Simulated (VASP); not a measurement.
A cell of HfB2 (AlB2 type) near equilibrium:

```yaml
crystal:
  lattice:
    - [1.57070, -2.72052, 0.00000]
    - [1.57070, 2.72052, 0.00000]
    - [0.00000, 0.00000, 3.49139]
  atoms:
    - { symbol: Hf, position: [0.00000, 0.00000, 0.00000] }
    - { symbol: B, position: [0.33333, 0.66667, 0.50000] }
    - { symbol: B, position: [0.66667, 0.33333, 0.50000] }
```

Method: PBE GGA, VASP's PBE PAW potentials (set 64) (plane waves; VASP).

```csv
run,ΔE (meV/atom),σxx,σyy,σzz,"largest shear component, with its sign (GPa)",largest force (eV/Å)
as it is,0.0,0.00,0.00,-0.06,0.00,0.000
after one change,8.8,0.38,0.38,0.20,0.00,0.713
```
Stress is in GPa, positive when the cell is compressed.

Q: Which change was made?
A) biaxial strain of -3.0 % in the xy plane
B) uniaxial strain of +0.5 % along z
C) atom 2 (B) moved by 0.075 Å along z
D) isotropic strain of +1.0 %

A: C, atom 2 (B) moved by 0.075 Å along z

The compound is HfB2 in the AlB2 type structure.
